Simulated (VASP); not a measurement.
A convergence study with VASP on MnO$_{2}$ (rutile): a few settings are varied, all else stays as given below, so the limit is that of these other settings. The cell's lengths are 1 % over those of the tabulated start and one atom is moved, so it is off equilibrium.

```yaml
crystal:
  lattice:
    - [4.44400, 0.00000, 0.00000]
    - [0.00000, 4.44400, 0.00000]
    - [0.00000, 0.00000, 2.89870]
  atoms:
    - { symbol: Mn, position: [0.00000, 0.00000, 0.00000], spin: 3.0 }
    - { symbol: Mn, position: [0.50000, 0.50000, 0.50000], spin: -3.0 }
    - { symbol: O, position: [0.30500, 0.30500, 0.00000] }
    - { symbol: O, position: [0.80500, 0.19500, 0.50000] }
    - { symbol: O, position: [0.19500, 0.80500, 0.50000] }
    - { symbol: O, position: [0.70864, 0.69500, 0.00000] }
```

Calculation: PBE GGA, VASP's PBE PAW potentials (set 64) (plane waves; VASP). The last row used: ADDGRID = .TRUE., 600 eV cut-off, 6×6×9 Γ-centred mesh, Gaussian smearing of 0.050 eV, potentials Mn_pv O.

```tsv
setting	E (eV/atom)	pressure (GPa)	largest force (eV/Å)	moment (μB)	plane waves
ADDGRID = unset, ENCUT = 300, PREC = Low	-8.0840	-57.12	0.869	-0.034	696
ADDGRID = unset, ENCUT = 300, PREC = Normal	-8.0829	-57.03	0.875	-0.034	696
ADDGRID = .TRUE., ENCUT = 300, PREC = Normal	-8.0830	-57.05	0.875	-0.034	696
ADDGRID = .TRUE., ENCUT = 300, PREC = Accurate	-8.0804	-56.88	0.873	-0.034	696
ADDGRID = unset, ENCUT = 400, PREC = Low	-7.9961	-11.12	0.868	-0.033	1052
ADDGRID = unset, ENCUT = 400, PREC = Normal	?	-11.05	0.872	-0.033	1052
ADDGRID = .TRUE., ENCUT = 400, PREC = Normal	-7.9950	-11.05	0.872	-0.033	1052
ADDGRID = .TRUE., ENCUT = 400, PREC = Accurate	-7.9938	-11.15	0.872	-0.033	1052
ADDGRID = unset, ENCUT = 500, PREC = Low	?	?	0.860	-0.033	1476
ADDGRID = unset, ENCUT = 500, PREC = Normal	-7.9818	-3.76	0.863	-0.033	1476
ADDGRID = .TRUE., ENCUT = 500, PREC = Normal	-7.9817	-3.77	0.864	-0.033	1476
ADDGRID = .TRUE., ENCUT = 500, PREC = Accurate	-7.9815	-3.82	0.863	-0.033	1476
ADDGRID = unset, ENCUT = 600, PREC = Low	-7.9843	-3.98	0.860	-0.033	1931
ADDGRID = unset, ENCUT = 600, PREC = Normal	-7.9831	-3.95	0.864	-0.033	1931
ADDGRID = .TRUE., ENCUT = 600, PREC = Normal	-7.9831	-3.92	0.864	-0.033	1931
ADDGRID = .TRUE., ENCUT = 600, PREC = Accurate	-7.9831	-3.92	0.864	-0.033	1931
```

### Question
Some entries are withheld; supply them.

### Answer

- ADDGRID = unset, ENCUT = 500, PREC = Low, E (eV/atom): -7.9829
- ADDGRID = unset, ENCUT = 500, PREC = Low, pressure (GPa): -3.83
- ADDGRID = unset, ENCUT = 400, PREC = Normal, E (eV/atom): -7.9951

Left out are rungs that failed or repeat a setting and relaxations that didn't move; long series are thinned to 24 rows.

The compound is MnO2 in the rutile structure. The cell was not relaxed at this level, it is distorted from the ideal structure. The spin order is the one that the start imposed; others were not tried in this run.
